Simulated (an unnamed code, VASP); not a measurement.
## W2N: VASP beside the unnamed code

One calculation is typed for both programs; each brings its own data sets. How far apart do they land? The cell is taken from a series of runs on this material, whose earlier steps may have relaxed, scaled, displaced or heated it; both programs get it as it stands.

Main program and level: unnamed code; plane waves, with VASP 6.6.1 beside it; PBE.

## Step 1: The starting structure

The cell holds 3 atoms: 1 N and 2 W. Its edges and angles: a = 2.780 Å, b = 2.717 Å, c = 29.624 Å, α = 90.0°, β = 90.0°, γ = 120.8°. Vacuum lies along c.

Structure file:

```
N W
1.0
     2.77967    0.00000    0.00000
    -1.38984    2.33505    0.00000
     0.00000    0.00000   29.62371
N W
1 2
Direct
  0.00000 0.00000 0.33757
  0.33585 0.67170 0.38759
  0.66415 0.32830 0.28755
```

## Step 2: VASP: zone-centre phonons, PBE

Second derivatives magnify differences that forces hide, and they need a tight electronic threshold.

Lines of VASP's logs that name or quote its potential files are left out.

Contents of INCAR:

```
SYSTEM = W2N
PREC = Accurate
ENCUT = 600
EDIFF = 1E-08
NELM = 120
ISMEAR = 1
SIGMA = 0.2
LREAL = .FALSE.
ALGO = Normal
GGA = PE
NBANDS = 14
LASPH = .TRUE.
LORBIT = 11
LWAVE = .FALSE.
LCHARG = .FALSE.
ISIF = 2
IBRION = 8
GGA_COMPAT = .FALSE.
NELMDL = -8
KPAR = 2
```

Contents of POSCAR:

```
W2N
1.0
    2.7796736243      0.0000000000      0.0000000000
   -1.3898368121      2.3350499337      0.0000000000
    0.0000000000      0.0000000000     29.6237063742
N W
1 2
Direct
    0.0000000000      0.0000000000      0.3375674831
    0.3358515482      0.6717030964      0.3875865960
    0.6641484518      0.3282969036      0.2875483702
```

Contents of KPOINTS:

```
Automatic mesh
0
Gamma
18 18 1
0 0 0
```

The projector-augmented-wave data sets are N and W (PBE family, release 64).

The run is started by

```sh
$ mpirun -np 2 vasp_std
```

Numbers of over 12 decimals in the logs are rounded to 6 here.

The program printed:

```text
[banner, memory and clock lines left out]
running    2 mpi-ranks, on    1 nodes
 distrk:  each k-point on    1 cores,    2 groups
 distr:  one band on    1 cores,    1 groups

 POSCAR found type information on POSCAR N W
 POSCAR found :  2 types and       3 ions
 LDA part: xc-table for (Slater+PW92), standard interpolation
 POSCAR, INCAR and KPOINTS ok, starting setup
 FFT: planning ... GRIDC
 FFT: planning ... GRID_SOFT
 FFT: planning ... GRID
 WAVECAR not read
 entering main loop
       N       E                     dE             d eps       ncg     rms          rms(c)
DAV:   1     0.128350809028E+03    0.12835E+03   -0.60215E+03  2548   0.961E+02
DAV:   2    -0.177298806103E+02   -0.14608E+03   -0.13801E+03  4476   0.200E+02
DAV:   3    -0.344141400725E+02   -0.16684E+02   -0.16288E+02  3602   0.826E+01
DAV:   4    -0.349670344792E+02   -0.55289E+00   -0.54426E+00  3552   0.173E+01
DAV:   5    -0.349838222814E+02   -0.16788E-01   -0.16763E-01  3698   0.249E+00
DAV:   6    -0.349845197226E+02   -0.69744E-03   -0.69732E-03  3848   0.409E-01
DAV:   7    -0.349845270163E+02   -0.72937E-05   -0.72932E-05  3722   0.403E-02
DAV:   8    -0.349845271969E+02   -0.18058E-06   -0.18056E-06  3752   0.474E-03    0.335E+01
DAV:   9    -0.319535102898E+02    0.30310E+01   -0.13981E+01  3836   0.274E+01    0.135E+01
DAV:  10    -0.315970975545E+02    0.35641E+00   -0.25352E+00  3516   0.133E+01    0.782E+00
DAV:  11    -0.314751781738E+02    0.12192E+00   -0.56501E-01  3656   0.630E+00    0.111E+00
DAV:  12    -0.314669760544E+02    0.82021E-02   -0.42090E-02  3278   0.167E+00    0.631E-01
DAV:  13    -0.314662682194E+02    0.70783E-03   -0.35956E-03  3468   0.435E-01    0.856E-02
DAV:  14    -0.314661140491E+02    0.15417E-03   -0.30394E-04  3482   0.148E-01    0.497E-02
[...]
DAV:  22    -0.314662153307E+02   -0.60669E-05   -0.23605E-07  2926   0.142E-03    0.209E-04
DAV:  23    -0.314662186118E+02   -0.32811E-05   -0.95384E-08  2666   0.691E-04    0.145E-04
DAV:  24    -0.314662199067E+02   -0.12949E-05   -0.34255E-08  2528   0.511E-04    0.121E-04
DAV:  25    -0.314662203624E+02   -0.45567E-06   -0.69633E-09  2228   0.265E-04    0.105E-04
DAV:  26    -0.314662204961E+02   -0.13370E-06   -0.18364E-09  1984   0.131E-04    0.757E-05
DAV:  27    -0.314662205264E+02   -0.30328E-07   -0.31144E-10  1670   0.730E-05    0.891E-06
DAV:  28    -0.314662205467E+02   -0.20297E-07   -0.18680E-10  1646   0.522E-05    0.796E-06
DAV:  29    -0.314662205484E+02   -0.16669E-08   -0.88431E-12  1418   0.223E-05
   1 F= -.31466221E+02 E0= -.31467088E+02  d E =0.260287E-02
 Linear response reoptimize wavefunctions to high precision
DAV:   1    -0.314662205501E+02   -0.16946E-08    0.92412E-12  1748   0.138E-05
DAV:   2    -0.314662205501E+02    0.30013E-10    0.25659E-11  1418   0.559E-06
 Linear response DOF=           6
 Linear response progress:
  Degree of freedom:   1/  6
       N       E                     dE             d eps       ncg     rms          rms(c)
RMM:   1    -0.224976718222E+00   -0.22498E+00    0.18063E-01  5686   0.317E+00
RMM:   2    -0.224377509815E+00    0.59921E-03   -0.95456E-03  4101   0.682E-01    0.240E-01
RMM:   3    -0.225522405345E+00   -0.11449E-02   -0.12110E-03  4212   0.199E-01    0.131E-01
RMM:   4    -0.227160375554E+00   -0.16380E-02   -0.53124E-04  3894   0.151E-01    0.264E-02
RMM:   5    -0.227114925920E+00    0.45450E-04   -0.36035E-05  4581   0.401E-02    0.387E-03
RMM:   6    -0.227062712795E+00    0.52213E-04   -0.22046E-06  4501   0.825E-03    0.935E-04
RMM:   7    -0.227052175177E+00    0.10538E-04   -0.13635E-07  4644   0.178E-03    0.335E-04
RMM:   8    -0.227052443253E+00   -0.26808E-06   -0.49927E-08  4777   0.468E-04    0.968E-05
RMM:   9    -0.227052685614E+00   -0.24236E-06   -0.49813E-08  4753   0.154E-04    0.215E-05
RMM:  10    -0.227052561266E+00    0.12435E-06    0.27650E-08  4875   0.640E-05    0.911E-06
RMM:  11    -0.227052555356E+00    0.59104E-08   -0.48698E-08  4677   0.424E-05    0.350E-06
 first order change of Fermi-energy   0.47343E-03
 force on displaced ion       1 direction 1 :  -5.509   0.000   0.000
 Linear response progress:
  Degree of freedom:   2/  6
       N       E                     dE             d eps       ncg     rms          rms(c)
RMM:   1    -0.225201319696E+00   -0.22520E+00    0.17139E-01  5645   0.316E+00
RMM:   2    -0.224103394431E+00    0.10979E-02   -0.94983E-03  4096   0.671E-01    0.238E-01
RMM:   3    -0.225316174966E+00   -0.12128E-02   -0.12056E-03  4186   0.195E-01    0.130E-01
RMM:   4    -0.227129572799E+00   -0.18134E-02   -0.56719E-04  4011   0.152E-01    0.696E-02
RMM:   5    -0.226994881918E+00    0.13469E-03   -0.11325E-04  4268   0.615E-02    0.260E-02
RMM:   6    -0.226938408350E+00    0.56474E-04   -0.10721E-05  4097   0.220E-02    0.296E-03
RMM:   7    -0.226889038977E+00    0.49369E-04   -0.13634E-06  4584   0.567E-03    0.882E-04
RMM:   8    -0.226886995041E+00    0.20439E-05   -0.85621E-08  4537   0.140E-03    0.314E-04
RMM:   9    -0.226887169830E+00   -0.17479E-06   -0.50410E-08  4811   0.424E-04    0.952E-05
RMM:  10    -0.226887537709E+00   -0.36788E-06    0.69440E-08  4726   0.151E-04    0.249E-05
RMM:  11    -0.226887412852E+00    0.12486E-06    0.49387E-08  4919   0.640E-05    0.782E-06
RMM:  12    -0.226887369949E+00    0.42902E-07    0.18660E-08  4831   0.384E-05    0.338E-06
RMM:  13    -0.226887401228E+00   -0.31279E-07    0.17045E-08  4591   0.313E-05    0.112E-06
RMM:  14    -0.226887401402E+00   -0.17334E-09    0.18666E-08  4390   0.279E-05    0.744E-07
 first order change of Fermi-energy  -0.20389E-02
 force on displaced ion       1 direction 2 :  -0.000  -6.273  -0.278
 Linear response progress:
  Degree of freedom:   3/  6
       N       E                     dE             d eps       ncg     rms          rms(c)
RMM:   1    -0.275784484221E+00   -0.27578E+00    0.29023E-01  5543   0.338E+00
RMM:   2    -0.276067312241E+00   -0.28283E-03   -0.92145E-03  4194   0.748E-01    0.659E-01
RMM:   3    -0.276785644308E+00   -0.71833E-03   -0.21156E-03  4241   0.271E-01    0.412E-01
RMM:   4    -0.285278390001E+00   -0.84927E-02   -0.43583E-03  4921   0.295E-01    0.351E-01
RMM:   5    -0.278524002754E+00    0.67544E-02   -0.29498E-03  4739   0.248E-01    0.332E-02
RMM:   6    -0.278226012024E+00    0.29799E-03   -0.10843E-04  4135   0.627E-02    0.777E-03
RMM:   7    -0.278171186590E+00    0.54825E-04   -0.12219E-05  4671   0.152E-02    0.310E-03
RMM:   8    -0.278152645264E+00    0.18541E-04   -0.89499E-07  4593   0.336E-03    0.109E-03
RMM:   9    -0.278148492398E+00    0.41529E-05   -0.32897E-07  4636   0.122E-03    0.298E-04
RMM:  10    -0.278149934672E+00   -0.14423E-05   -0.25181E-07  4397   0.679E-04    0.190E-04
RMM:  11    -0.278149612348E+00    0.32232E-06   -0.18183E-07  4479   0.623E-04    0.142E-04
RMM:  12    -0.278149812884E+00   -0.20054E-06   -0.43803E-07  4666   0.296E-04    0.473E-05
RMM:  13    -0.278149726830E+00    0.86054E-07    0.89501E-08  4688   0.196E-04    0.354E-05
RMM:  14    -0.278149554056E+00    0.17277E-06   -0.20019E-07  4682   0.166E-04    0.197E-05
RMM:  15    -0.278149601081E+00   -0.47024E-07    0.83861E-08  4731   0.153E-04    0.166E-05
RMM:  16    -0.278149597398E+00    0.36825E-08   -0.14385E-08  4631   0.644E-05    0.485E-06
 first order change of Fermi-energy   0.17506E-02
 force on displaced ion       1 direction 3 :  -0.000  -0.279 -16.337
 Linear response progress:
  Degree of freedom:   4/  6
       N       E                     dE             d eps       ncg     rms          rms(c)
RMM:   1    -0.109564770773E+00   -0.10956E+00   -0.97081E-02  7673   0.203E+00
RMM:   2    -0.106872925719E+00    0.26918E-02   -0.38310E-03  7066   0.413E-01    0.192E-01
RMM:   3    -0.105808003159E+00    0.10649E-02   -0.55372E-04  7482   0.130E-01    0.114E-01
RMM:   4    -0.105198048036E+00    0.60996E-03   -0.60905E-04  7409   0.150E-01    0.192E-02
RMM:   5    -0.105218935430E+00   -0.20887E-04   -0.31742E-05  8360   0.231E-02    0.150E-02
RMM:   6    -0.105208424916E+00    0.10511E-04   -0.67425E-06  7853   0.120E-02    0.225E-03
RMM:   7    -0.105208389599E+00    0.35317E-07   -0.60857E-07  8289   0.304E-03    0.781E-04
RMM:   8    -0.105207114961E+00    0.12746E-05   -0.35323E-07  8648   0.995E-04    0.234E-04
RMM:   9    -0.105206684503E+00    0.43046E-06    0.56899E-08  8512   0.301E-04    0.749E-05
RMM:  10    -0.105206556178E+00    0.12833E-06   -0.31531E-08  8733   0.121E-04    0.182E-05
RMM:  11    -0.105206555270E+00    0.90721E-09   -0.26003E-08  8890   0.482E-05    0.689E-06
 first order change of Fermi-energy  -0.82053E-03
 force on displaced ion       2 direction 1 :  -3.894   0.011   0.001
 Linear response progress:
  Degree of freedom:   5/  6
       N       E                     dE             d eps       ncg     rms          rms(c)
RMM:   1    -0.110021761033E+00   -0.11002E+00   -0.98561E-02  4270   0.204E+00
RMM:   2    -0.107236975986E+00    0.27848E-02   -0.37917E-03  3904   0.413E-01    0.197E-01
RMM:   3    -0.106098520675E+00    0.11385E-02   -0.56175E-04  4105   0.133E-01    0.116E-01
RMM:   4    -0.105543553465E+00    0.55497E-03   -0.67466E-04  4158   0.157E-01    0.430E-02
RMM:   5    -0.105474771369E+00    0.68782E-04   -0.59683E-05  4388   0.365E-02    0.197E-02
RMM:   6    -0.105470903250E+00    0.38681E-05   -0.61729E-06  4402   0.128E-02    0.155E-03
RMM:   7    -0.105470639502E+00    0.26375E-06   -0.74803E-07  4792   0.302E-03    0.702E-04
RMM:   8    -0.105469972984E+00    0.66652E-06   -0.30807E-08  4613   0.810E-04    0.378E-04
RMM:   9    -0.105469206617E+00    0.76637E-06   -0.35408E-08  4639   0.451E-04    0.730E-05
RMM:  10    -0.105469105032E+00    0.10159E-06    0.94683E-10  4853   0.137E-04    0.234E-05
RMM:  11    -0.105469064766E+00    0.40266E-07   -0.20674E-08  4722   0.592E-05    0.665E-06
RMM:  12    -0.105469071355E+00   -0.65885E-08   -0.20412E-08  4919   0.283E-05    0.253E-06
 first order change of Fermi-energy  -0.29052E-01
 force on displaced ion       2 direction 2 :  -0.000  -4.478  -0.356
 Linear response progress:
  Degree of freedom:   6/  6
       N       E                     dE             d eps       ncg     rms          rms(c)
RMM:   1    -0.164324780170E+00   -0.16432E+00   -0.90558E-02  4521   0.199E+00
RMM:   2    -0.161012121197E+00    0.33127E-02   -0.48490E-03  3935   0.486E-01    0.514E-01
RMM:   3    -0.160893016108E+00    0.11911E-03   -0.62850E-04  4438   0.147E-01    0.302E-01
RMM:   4    -0.162540729171E+00   -0.16477E-02   -0.13076E-03  4864   0.181E-01    0.189E-01
RMM:   5    -0.160985794892E+00    0.15549E-02   -0.76142E-04  4674   0.129E-01    0.358E-02
RMM:   6    -0.160962771280E+00    0.23024E-04   -0.34624E-05  4267   0.355E-02    0.927E-03
RMM:   7    -0.160937456342E+00    0.25315E-04   -0.54417E-06  4588   0.144E-02    0.270E-03
RMM:   8    -0.160933585556E+00    0.38708E-05   -0.43844E-07  4558   0.377E-03    0.681E-04
RMM:   9    -0.160932570835E+00    0.10147E-05   -0.86061E-09  4778   0.118E-03    0.306E-04
RMM:  10    -0.160931355293E+00    0.12155E-05    0.38813E-07  4486   0.499E-04    0.866E-05
RMM:  11    -0.160931542761E+00   -0.18747E-06    0.12407E-07  4735   0.200E-04    0.635E-05
RMM:  12    -0.160931847385E+00   -0.30462E-06    0.47426E-08  4510   0.239E-04    0.283E-05
RMM:  13    -0.160932190441E+00   -0.34306E-06   -0.51194E-08  4661   0.159E-04    0.157E-05
RMM:  14    -0.160932231387E+00   -0.40947E-07    0.82652E-09  4692   0.649E-05    0.845E-06
RMM:  15    -0.160932280095E+00   -0.48708E-07    0.18359E-08  4627   0.721E-05    0.643E-06
RMM:  16    -0.160932305677E+00   -0.25582E-07   -0.43570E-10  4636   0.536E-05    0.394E-06
RMM:  17    -0.160932312558E+00   -0.68808E-08    0.30400E-09  4600   0.393E-05    0.171E-06
 first order change of Fermi-energy  -0.31555E+00
 force on displaced ion       2 direction 3 :  -0.000  -0.328 -12.858
 Linear response finished
```

OUTCAR, selected parts (step 2):

```text
ion  position               nearest neighbor table
   1  0.000  0.000  0.338-   2 2.16   3 2.16   2 2.17   3 2.17   2 2.17   3 2.17
   2  0.336  0.672  0.388-   1 2.16   1 2.17   1 2.17   3 3.34   3 3.37   3 3.37
   3  0.664  0.328  0.288-   1 2.16   1 2.17   1 2.17   2 3.34   2 3.37   2 3.37

  LATTYP: Found a base centered orthorhombic cell.
 ALAT       =     2.7796736243
 B/A-ratio  =     1.6800892834
 C/A-ratio  =    10.6572606637

 Subroutine GETGRP returns: Found  4 space group operations
 (whereof  2 operations were pure point group operations)

The static configuration has the point symmetry C_1h.
 The point group associated with its full space group is C_2h.

 Found     91 irreducible k-points:

   k-points           NKPTS =     91   k-points in BZ     NKDIM =     91   number of bands    NBANDS=     14

   dimension x,y,z NGX =    24 NGY =   24 NGZ =  240
   dimension x,y,z NGXF=    48 NGYF=   48 NGZF=  480

   ENCUT  =  600.0 eV  44.10 Ry    6.64 a.u.   5.55  5.43 59.17*2*pi/ulx,y,z

   NELECT =      17.0000    total number of electrons

 k-points in reciprocal lattice and weights: Automatic mesh
   0.00000000  0.00000000  0.00000000       0.003
   0.05555556  0.00000000  0.00000000       0.012
   0.11111111  0.00000000  0.00000000       0.012
   0.16666667 -0.00000000  0.00000000       0.012
   0.22222222 -0.00000000  0.00000000       0.012
   0.27777778 -0.00000000  0.00000000       0.012
   0.33333333  0.00000000  0.00000000       0.012
   0.38888889  0.00000000  0.00000000       0.012
   0.44444444 -0.00000000  0.00000000       0.012
[...]
0.11111111  0.44444444  0.00000000       0.006
   0.00000000  0.50000000  0.00000000       0.003

 average (electrostatic) potential at core
       1 -73.1364       2 -48.8150       3 -48.8150

  Total        0.7687188      2.9755417     -0.0431663      0.0000000      0.0091393      0.0000000
  in kB        6.4054365     24.7940370     -0.3596881      0.0000000      0.0761539      0.0000000
  external PRESSURE =      10.2799284 kB  Pullay stress =       0.0000000 kB

  energy-cutoff  :      600.00
  volume of cell :      192.28
      direct lattice vectors                 reciprocal lattice vectors
     2.779673624  0.000000000  0.000000000     0.359754466  0.214128183  0.000000000
    -1.389836812  2.335049934  0.000000000     0.000000000  0.428256366  0.000000000
     0.000000000  0.000000000 29.623706374     0.000000000  0.000000000  0.033756748

 POSITION                                       TOTAL-FORCE (eV/Angst)
 -----------------------------------------------------------------------------------
      0.00000      0.00000     10.00000         0.000000      0.000000      0.000000
      0.00000      1.56846     11.48175         0.000000      0.003002     -0.002692
      1.38984      0.76659      8.51825        -0.000000     -0.003002      0.002692
 -----------------------------------------------------------------------------------
    total drift:                                0.000000      0.000000     -0.000002

 Eigenvectors and eigenvalues of the dynamical matrix
 ----------------------------------------------------

   1 f  =   17.209693 THz   108.131687 2PiTHz  574.053551 cm-1    71.173537 meV
             X         Y         Z           dx          dy          dz
      0.000000  0.000000 10.000000     0.000000    0.027079    0.981126
      0.000000  1.568460 11.481752    -0.000000   -0.003854   -0.135332
      1.389837  0.766590  8.518248    -0.000000   -0.003854   -0.135332

   2 f  =   10.654623 THz    66.944971 2PiTHz  355.399971 cm-1    44.063961 meV
             X         Y         Z           dx          dy          dz
      0.000000  0.000000 10.000000     0.000000    0.981198   -0.027028
      0.000000  1.568460 11.481752    -0.000000   -0.135068    0.004038
      1.389837  0.766590  8.518248    -0.000000   -0.135068    0.004038

   3 f  =    9.991169 THz    62.776368 2PiTHz  333.269532 cm-1    41.320137 meV
             X         Y         Z           dx          dy          dz
      0.000000  0.000000 10.000000     0.981542   -0.000000    0.000000
      0.000000  1.568460 11.481752    -0.135232    0.000000   -0.000000
      1.389837  0.766590  8.518248    -0.135232    0.000000   -0.000000

   4 f  =    4.833953 THz    30.372623 2PiTHz  161.243318 cm-1    19.991615 meV
             X         Y         Z           dx          dy          dz
      0.000000  0.000000 10.000000    -0.000000    0.000000   -0.000000
      0.000000  1.568460 11.481752     0.000000    0.032735    0.706349
      1.389837  0.766590  8.518248    -0.000000   -0.032735   -0.706349

   5 f  =    2.778889 THz    17.460278 2PiTHz   92.693775 cm-1    11.492558 meV
             X         Y         Z           dx          dy          dz
      0.000000  0.000000 10.000000    -0.000000    0.000000    0.000000
      0.000000  1.568460 11.481752    -0.000000   -0.706349    0.032735
      1.389837  0.766590  8.518248     0.000000    0.706349   -0.032735

   6 f  =    2.588827 THz    16.266080 2PiTHz   86.353976 cm-1    10.706524 meV
             X         Y         Z           dx          dy          dz
      0.000000  0.000000 10.000000    -0.000000    0.000000    0.000000
      0.000000  1.568460 11.481752     0.707107   -0.000000    0.000000
      1.389837  0.766590  8.518248    -0.707107    0.000000   -0.000000

   7 f/i=    0.002654 THz     0.016675 2PiTHz    0.088526 cm-1     0.010976 meV
             X         Y         Z           dx          dy          dz
      0.000000  0.000000 10.000000     0.000000    0.120130   -0.149064
      0.000000  1.568460 11.481752     0.000000    0.435090   -0.540713
      1.389837  0.766590  8.518248     0.000000    0.435090   -0.540713

   8 f/i=    0.002791 THz     0.017539 2PiTHz    0.093113 cm-1     0.011545 meV
             X         Y         Z           dx          dy          dz
      0.000000  0.000000 10.000000     0.191247   -0.000000    0.000000
      0.000000  1.568460 11.481752     0.694055   -0.000000    0.000000
      1.389837  0.766590  8.518248     0.694055   -0.000000    0.000000

   9 f/i=    0.006707 THz     0.042139 2PiTHz    0.223709 cm-1     0.027736 meV
             X         Y         Z           dx          dy          dz
      0.000000  0.000000 10.000000     0.000000    0.148611    0.120174
      0.000000  1.568460 11.481752     0.000000    0.540776    0.435084
      1.389837  0.766590  8.518248     0.000000    0.540776    0.435084

 ELASTIC MODULI CONTR FROM IONIC RELAXATION (kBar)
 Direction    XX          YY          ZZ          XY          YZ          ZX
 --------------------------------------------------------------------------------
 XX        -231.3485   -185.0054   -375.4617     -0.0000     22.2422      0.0000
 YY        -185.0054   -181.2085   -333.4140     -0.0000    -37.5835     -0.0000
 ZZ        -375.4617   -333.4140   -642.4119     -0.0000    -19.1078     -0.0000
 XY          -0.0000     -0.0000     -0.0000     -1.4437     -0.0000     14.0550
 YZ          22.2422    -37.5835    -19.1078     -0.0000    -94.3091     -0.0000
 ZX           0.0000     -0.0000     -0.0000     14.0550     -0.0000   -136.8340
 --------------------------------------------------------------------------------
```

This run has no spin polarisation, so a moment on W, if there is one, isn't seen. Its electron count is odd, so without a moment it is a metal by construction.

(Continued in part 2 of 2.)

[Lines on the potential files, build, host, timing and source positions are cut from VASP's logs without a mark.]

[Logs are printed without paths, hosts, clocks, repeated set-up lines and the standing remarks that a program may print on its own settings, such as how far it seeks lower states.]

[Hosts, paths, dates, database ids (printed as entryN), source tags and the programs' standing remarks are cut or masked in the printed files.]

[VASP runs that did not converge can be left out without a line of their own.]
